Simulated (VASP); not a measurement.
A cell of TlCl (CsCl type) near equilibrium:

```
TlCl
1.0
    3.89326     0.00000     0.00000
    0.00000     3.89326     0.00000
    0.00000     0.00000     3.89326
Tl Cl
1 1
Direct
  0.00000   0.00000   0.00000
  0.50000   0.50000   0.50000
```

The numbers are results of PBE GGA, VASP's PBE PAW potentials (set 64) (plane waves; VASP), not measurements.

Unless said otherwise, spin-orbit coupling is left out, though it shifts the bands of the heavy elements here.

```json
[
 {"run": "as it is", "ΔE (meV/atom)": "0.0", "σxx": "0.05", "σyy": "0.05", "σzz": "0.05", "largest shear component, with its sign (GPa)": "0.00", "gap (eV)": "2.19"},
 {"run": "after one change", "ΔE (meV/atom)": "0.5", "σxx": "0.08", "σyy": "0.08", "σzz": "0.08", "largest shear component, with its sign (GPa)": "-0.17", "gap (eV)": "2.18"}
]
```
Stress is in GPa, positive when the cell is compressed; gaps are those on the k-mesh, and 0.00 means metallic.

**Question.** What was changed between the two runs?
(A) uniaxial strain of -3.0 % along y
(B) shear strain γ_yz = +3.0 %
(C) isotropic strain of -4.0 %
(D) isotropic strain of -1.5 %

**Answer.** B, shear strain γ_yz = +3.0 %

The compound is TlCl in the CsCl type structure.
